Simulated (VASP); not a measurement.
Cost and result of VASP (PAW) for the lattice constant a of BaSnO₃ (cubic perovskite). Static lattice. The cost counts the five points of the equation of state, each on the mesh and cut-off of its row, so the ratios hold those differences too. With PBE it took about 60 core-seconds. The timings are rough (shared machines, no repeats); factors under 2 mean little.

Unless said otherwise, spin-orbit coupling is left out, though it shifts the bands of the heavy elements here.

| level | k-mesh | cut-off (eV) | lattice constant a (Å) | cost over PBE |
|---|---|---|---|---|
| PBE | 5×5×5 | 520 | 4.190 | reference |
| LDA | 6×6×6 | 520 | 4.099 | within a factor of 2 |
| PBEsol | 6×6×6 | 520 | 4.136 | within a factor of 2 |
| r2SCAN | 6×6×6 | 520 | ___ | ___ |
| SCAN | 6×6×6 | 520 | ___ | ___ |

Task: What belongs in the gaps?

Result: 
- r2SCAN, lattice constant a (Å): 4.146
- r2SCAN, cost over PBE: about 6 times
- SCAN, lattice constant a (Å): 4.141
- SCAN, cost over PBE: about 7 times

Left out are levels that failed, ran on another kind of processor or have no fit band path; at most nine are shown.

The compound is BaSnO3 in the cubic perovskite structure.
